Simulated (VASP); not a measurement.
# LuSb (R3m) in VASP: single point with r2SCAN

Aim: the single point of LuSb with r2SCAN.

Program: VASP 6.6.1. These are calculated values, not measurements. Logs are shortened: lines on timing, memory, paths and dates and some standing lists are left out, and cuts for length are marked.

**1. The cell of the first run**

The structure is trigonal, space group R3m (No. 160). Conventional cell: a = 4.811 Å, b = 4.811 Å, c = 11.129 Å, α = 90.00°, β = 90.00°, γ = 120.00°. Within 3.8 Å of Lu (site symmetry 3m) lie 4 Sb at 2.89 to 2.90 Å. Within 3.8 Å of Sb (site symmetry 3m) lie 4 Lu at 2.89 to 2.90 Å.

**2. Single point, r2SCAN (strain along [111] -5.6%)**

File POSCAR:

```
LuSb
1.0
   -0.1263290449      3.2757098650      3.2757098650
    3.2757098650     -0.1263290449      3.2757098650
    3.2757098650      3.2757098650     -0.1263290449
Lu Sb
1 1
Direct
   -0.0048457851     -0.0048457851     -0.0048457851
    0.2548457851      0.2548457851      0.2548457851
```

File INCAR.step1:

```
SYSTEM = LuSb
PREC = Accurate
ENCUT = 660
ISMEAR = 0
SIGMA = 0.01
LREAL = .False.
LASPH = .True.
NELM = 120
NBANDS = 22
GGA = PE
ALGO = Normal
EDIFF = 1E-5
LWAVE = .True.
LCHARG = .False.
GGA_COMPAT = .False.
```

File INCAR.step2:

```
SYSTEM = LuSb
PREC = Accurate
ENCUT = 660
EDIFF = 1E-6
ISMEAR = 0
SIGMA = 0.01
LREAL = .False.
LASPH = .True.
NELM = 120
ALGO = Normal
ISIF = 2
LWAVE = .False.
LCHARG = .False.
METAGGA = R2SCAN
LMIXTAU = .True.
NBANDS = 22
ISTART = 1
GGA_COMPAT = .False.
```

File KPOINTS:

```
regular mesh
0
Gamma
  6 6 6
  0 0 0
```

Potentials or basis: VASP PAW PBE potentials, release 64 (Lu, Sb).

Started as:

```console
> cat potpaw_PBE.64/Lu/POTCAR potpaw_PBE.64/Sb/POTCAR > POTCAR
> cp INCAR.step1 INCAR
> mpirun -np 1 vasp_std > vasp.out
> cp INCAR.step2 INCAR
> mpirun -np 1 vasp_std > vasp.out
```

OUTCAR:

```text
SYSTEM = LuSb
   PREC = Accurate
   ENCUT = 660
   EDIFF = 1E-6
   ISMEAR = 0
   LREAL = .False.
   LASPH = .True.
   NELM = 120
   ISIF = 2
   METAGGA = R2SCAN
   ISTART = 1

 ion  position               nearest neighbor table
   1  0.995  0.995  0.995-   2 2.89   2 2.90   2 2.90   2 2.90
   2  0.255  0.255  0.255-   1 2.89   1 2.90   1 2.90   1 2.90

  LATTYP: Found a trigonal (rhomboedric) cell.
 ALAT       =     4.6342754846
 COS(alpha) =     0.4610917165

  Lattice vectors:

 A1 = (  -0.1263290449,   3.2757098650,   3.2757098650)
 A2 = (   3.2757098650,  -0.1263290449,   3.2757098650)
 A3 = (   3.2757098650,   3.2757098650,  -0.1263290449)

Analysis of symmetry for initial positions (statically):
=====================================================================
 Subroutine PRICEL returns:
 Original cell was already a primitive cell.

 Routine SETGRP: Setting up the symmetry group for a
 trigonal (rhombohedral) supercell.

 Subroutine GETGRP returns: Found  6 space group operations
 (whereof  6 operations were pure point group operations)
 out of a pool of 12 trial point group operations.

The static configuration has the point symmetry C_3v.

Analysis of symmetry for dynamics (positions and initial velocities):
=====================================================================
 Subroutine PRICEL returns:
 Original cell was already a primitive cell.

 Routine SETGRP: Setting up the symmetry group for a
 trigonal (rhombohedral) supercell.

 Subroutine GETGRP returns: Found  6 space group operations
 (whereof  6 operations were pure point group operations)
 out of a pool of 12 trial point group operations.

The dynamic configuration has the point symmetry C_3v.

 Subroutine INISYM returns: Found  6 space group operations
 (whereof  6 operations are pure point group operations),
 and found     1 'primitive' translations

----------------------------------------------------------------------------------------

                                     Primitive cell

  volume of cell :      74.3632

  direct lattice vectors                    reciprocal lattice vectors
    -0.126329045  3.275709865  3.275709865    -0.144080975  0.149860401  0.149860401
     3.275709865 -0.126329045  3.275709865     0.149860401 -0.144080975  0.149860401
     3.275709865  3.275709865 -0.126329045     0.149860401  0.149860401 -0.144080975

  length of vectors
     4.634275485  4.634275485  4.634275485     0.256272525  0.256272525  0.256272525

  position of ions in fractional coordinates (direct lattice)
[... 77 lines left out ...]
   ENCUT  =  660.0 eV  48.51 Ry    6.96 a.u.   9.71  9.71  9.71*2*pi/ulx,y,z
   NELM   =    120;   NELMIN=  2; NELMDL=  0     # of ELM steps
   EDIFF  = 0.1E-05   stopping-criterion for ELM
   LREAL  =      F    real-space projection
   EDIFFG = 0.1E-04   stopping-criterion for IOM
   NSW    =      0    number of steps for IOM
   IBRION =     -1    ionic relax: 0-MD 1-quasi-New 2-CG
   NFREE  =      0    steps in history (QN), initial steepest desc. (CG)
   ISIF   =      2    stress and relaxation
   ISYM   =      2    0-nonsym 1-usesym 2-fastsym
   POTIM  = 0.5000    time-step for ionic-motion
   TEBEG  =    0.0;   TEEND  =   0.0 temperature during run
   PSTRESS=    0.0 pullay stress
   NELECT =      30.0000    total number of electrons
   NUPDOWN=      -1.0000    fix difference up-down
   EMIN   =  10.00;   EMAX   =-10.00  energy-range for DOS
   EFERMI =   0.00;   METHOD = LEGACY
   ISMEAR =     0;   SIGMA  =   0.01  broadening in eV -4-tet -1-fermi 0-gaus
   EFERMI_NEDOS =   21; number of points for ismear=-14 and -15
   IALGO  =     38    algorithm
   IMIX   =      4    mixing-type and parameters
     AMIX     =   0.40;   BMIX     =  1.00
     AMIX_MAG =   1.60;   BMIX_MAG =  1.00
  volume/ion in A,a.u.               =      37.18       250.91
  Fermi-wavevector in a.u.,A,eV,Ry     =   1.209658  2.285922 19.909035  1.463273
  Thomas-Fermi vector in A             =   2.345229
   LORBIT       =      0    0 simple, 1 ext, 2 COOP (PROOUT), +10 PAW based schemes
   METAGGA = R2SCAN    functional components
   LHFCALC =     F    Hartree Fock is set to
   AEXX    =    0.0000 exact exchange contribution
   IVDW    =     0    specifies the selected vdW correction
   LEPSILON=     F    determine dielectric tensor
   LRPA    =     F    only Hartree local field effects (RPA)
 non-spin polarized calculation
 Gauss-broadening in eV      SIGMA  =   0.01
  energy-cutoff  :      660.00
  volume of cell :       74.36
 maximum number of plane-waves:      2884
   NGX = 19   NGY = 19   NGZ = 19

 number of electron      30.0000004 magnetization

 Free energy of the ion-electron system (eV)
  ---------------------------------------------------
  ext. energy  EPLUGINS =         0.00000000
  ---------------------------------------------------
  free energy    TOTEN  =       -65.13786926 eV

  energy without entropy =      -65.13786926  energy(sigma->0) =      -65.13786926

 E-fermi :   1.8180     XC(G=0):  -9.2467

 val. band max:        1.6520357922   @ k =   0.5000   0.5000  -0.0000
 cond. band min:       3.2866392576   @ k =   0.5000   0.5000  -0.0000
 fundamental gap:      1.6346034654
 Fermi energy:         1.8179871716

 k-point     1 :       0.0000    0.0000    0.0000
  band No.  band energies     occupation
      1     -55.8121      2.00000
      2     -25.8235      2.00000
      3     -25.8131      2.00000
      4     -25.8131      2.00000
      5      -7.0920      2.00000
      6      -2.9673      2.00000
[... 589 lines left out ...]
     21      10.1050      0.00000
     22      10.5174      0.00000

 [... further k-points ...]

------------------------ aborting loop because EDIFF is reached ----------------------------------------

  FORCE on cell =-STRESS in cart. coord.  units (eV):
  Direction    XX          YY          ZZ          XY          YZ          ZX
  --------------------------------------------------------------------------------------
  -------------------------------------------------------------------------------------
  Total        1.3094310      1.3094310      1.3094310      0.0805767      0.0805767      0.0805767
  in kB       28.2120975     28.2120975     28.2120975      1.7360491      1.7360491      1.7360491
  external PRESSURE =      28.2120975 kB  Pullay stress =       0.0000000 kB

 VOLUME and BASIS-vectors are now :
 -----------------------------------------------------------------------------
  energy-cutoff  :      660.00
  volume of cell :       74.36
      direct lattice vectors                 reciprocal lattice vectors
    -0.126329045  3.275709865  3.275709865    -0.144080975  0.149860401  0.149860401
     3.275709865 -0.126329045  3.275709865     0.149860401 -0.144080975  0.149860401
     3.275709865  3.275709865 -0.126329045     0.149860401  0.149860401 -0.144080975

 POSITION                                       TOTAL-FORCE (eV/Angst)
 -----------------------------------------------------------------------------------
      6.39396      6.39396      6.39396        -0.005827     -0.005827     -0.005827
      1.63741      1.63741      1.63741         0.005827      0.005827      0.005827
 -----------------------------------------------------------------------------------
    total drift:                               -0.000172     -0.000172     -0.000172

  FREE ENERGIE OF THE ION-ELECTRON SYSTEM (eV)
  ---------------------------------------------------
  free  energy   TOTEN  =       -65.1378692641 eV

  energy  without entropy=      -65.1378692641  energy(sigma->0) =      -65.13786926
```

Run time: 6.2 min. Hardware: 1 thread of Intel Xeon 8481C, shared host; peak memory 0.32 GiB.

What came out:

```
Free energy            : -65.1379 eV
Pressure               : 2.8 GPa
Largest force          : 0.010 eV/Å
Band gap on the k mesh : 1.63 eV
```

Forces in eV/Å, atoms in the order of the input:
```
Lu  -0.006 -0.006 -0.006
Sb   0.006  0.006  0.006
```

Levels at points of the mesh, in eV from the valence-band top:
| k point | band 13 | band 14 | band 15 | band 16 | band 17 | band 18 |
| --- | --- | --- | --- | --- | --- | --- |
| (0.00, 0.00, 0.00) | -0.66 | -0.66 | -0.32 | 3.52 | 3.53 | 3.53 |
| (0.50, 0.00, 0.00) | -2.37 | -0.30 | -0.22 | 3.17 | 3.56 | 4.05 |
| (0.50, 0.50, 0.00) | -2.46 | -0.26 | 0.00 | 1.63 | 2.89 | 4.28 |
| (0.50, 0.50, 0.50) | -2.15 | -0.51 | -0.51 | 3.27 | 3.87 | 3.87 |

Caveat: the cell differs from its parent crystal (strain along [111] -5.6%); the structure was generated, so it needn't be the stable form of LuSb; the PAW data sets were made with another functional, which shifts forces and pressure a little; spin-orbit coupling is left out, which moves the levels of the heavy elements. A k mesh can miss the band edges.
